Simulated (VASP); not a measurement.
VASP runs on Co (hcp) share one base input (PBE GGA, plane waves, VASP's PBE PAW potentials (set 64)) and change the settings named in each case.

**POSCAR**
```
Co
1
    1.2621230000    -2.1288540000     0.0000000000
    1.2621230000     2.1288540000     0.0000000000
    0.0000000000     0.0000000000     4.1581130000
Co
2
Direct
  0.3333330000   0.6666670000   0.2500000000
  0.6771300000   0.3437960000   0.7500000000
```

### KPOINTS
```
Regular mesh
0
Gamma
 15 15 8
```

### INCAR
```
SYSTEM = Co
PREC = Accurate
ENCUT = 400
EDIFF = 1E-6
NELM = 100
ALGO = Normal
LREAL = .FALSE.
LASPH = .TRUE.
ISMEAR = 1
SIGMA = 0.1
GGA = PE
LMAXMIX = 4
ISPIN = 2
MAGMOM = 1.8 1.8
LORBIT = 10
LWAVE = .FALSE.
LCHARG = .FALSE.
ISIF = 2
```

POTCAR, in this order: Co (PBE.64 set). Program: vasp_std.

| change | E(σ→0) (eV/atom) | pressure (GPa) | largest force (eV/Å) | moment (μB) | −TS (eV) |
|---|---|---|---|---|---|
| base run | -7.0220 | -6.14 | 0.074 | 3.31 | 0.0006 |
| ISPIN = 1, the spin start removed | -6.7593 | -17.18 | 0.084 | - | -0.0005 |
| MAGMOM = 0 0 | -6.7593 | -17.19 | 0.084 | 0.00 | -0.0005 |
| MAGMOM = 0.36 0.36 | -7.0220 | -6.18 | 0.074 | 3.31 | 0.0006 |
| MAGMOM = 3.8 3.8 | -7.0220 | -6.20 | 0.074 | 3.31 | 0.0006 |
| MAGMOM = 1.8 -1.8 | -6.7867 | -9.96 | 0.093 | 0.00 | 0.0013 |
| NUPDOWN = 0 | -6.7593 | -17.43 | 0.084 | 0.00 | -0.0005 |
| NUPDOWN = 1 | -6.7939 | -16.31 | 0.065 | 1.00 | -0.0002 |
| NUPDOWN = 2 | -6.8870 | -13.60 | 0.085 | 2.00 | -0.0003 |
| NUPDOWN = 3 | -7.0052 | -8.29 | 0.079 | 3.00 | 0.0000 |

Left out are runs that ran out of time, are held back, or changed the cell or the kind of run, fixed moments of cells without a moment, rows past the twelfth, gaps on odd meshes, pressures of charged cells and columns that move by less than the noise.

The compound is Co in the hcp structure. The cell was not relaxed at this level, it is distorted from the ideal structure.
